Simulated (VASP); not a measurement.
Input of a VASP 6.6.1 run:

File INCAR:

```
  PREC = Accurate
  ENCUT = 520
  EDIFF = 1E-6
  ISMEAR = 1
  SIGMA = 0.15
  LREAL = Auto
  LASPH = T
  NELM = 100
  ALGO = Fast
  ISIF = 2
  LWAVE = F
  LCHARG = F
  GGA = PE
  NBANDS = 84
```

KPOINTS

```
Automatic mesh
0
Gamma
  3 3 3
```

File POSCAR:

```
Zn2PtRh4O8
1.0
   -0.0218350000      4.5423660000      4.5815240000
    4.5111650000     -0.0002430000      4.5599330000
    4.5159050000      4.5255140000     -0.0049830000
Rh O Zn Pt
4 8 2 1
Direct
    0.6271727187      0.6251058193      0.6218175145
    0.1249850910      0.6220541378      0.6185801505
    0.6418586758      0.6083499353      0.1344317581
    0.6228357604      0.1325057037      0.6289615317
    0.3768407442      0.3824243059      0.4007879205
    0.4106926532      0.8813889935      0.8388529642
    0.3947425653      0.3722577504      0.8506797794
    0.8568441528      0.4123346210      0.8818574973
    0.8451799430      0.3834457109      0.3865029564
    0.8699659349      0.8677334777      0.8551736168
    0.4322096958      0.8652679475      0.4372790877
    0.8297081643      0.9003372826      0.4093023746
   -0.0021598089      1.0073468482      0.9843304933
    0.2354037032      0.2590328395      0.2554903526
    0.2220700323      0.9199254295      0.2110187213
```

Potentials or basis: VASP PAW PBE potentials, release 64 (Rh_pv, O, Zn, Pt).

Run with:

```console
$ cat potpaw_PBE.64/Rh_pv/POTCAR potpaw_PBE.64/O/POTCAR potpaw_PBE.64/Zn/POTCAR potpaw_PBE.64/Pt/POTCAR > POTCAR
$ mpirun -np 1 vasp_std > vasp.out
```

Q: What does it give for the largest force?

A: 5.623 eV/Å.

Q: Estimate the pressure.

A: 1.1 GPa.

Q: Estimate the band gap on the k mesh.

A: 0.08 eV, indirect (least direct gap 0.09 eV).

Stress tensor (GPa, compression positive):
```
-0.28 -1.45 -2.65
-1.45  6.49 -1.44
-2.65 -1.44 -3.03
```

Caveat: spin-orbit coupling is left out, which moves the levels of the heavy elements. A hybrid or GW would open this gap; PBE tends to underestimate it.

Timing: the PBE single point behind this (15 atoms in its input) took 8.9 min (wall time) on one MPI rank of Intel Xeon Platinum 8488C (Sapphire Rapids). The host was shared, so the time is rough.
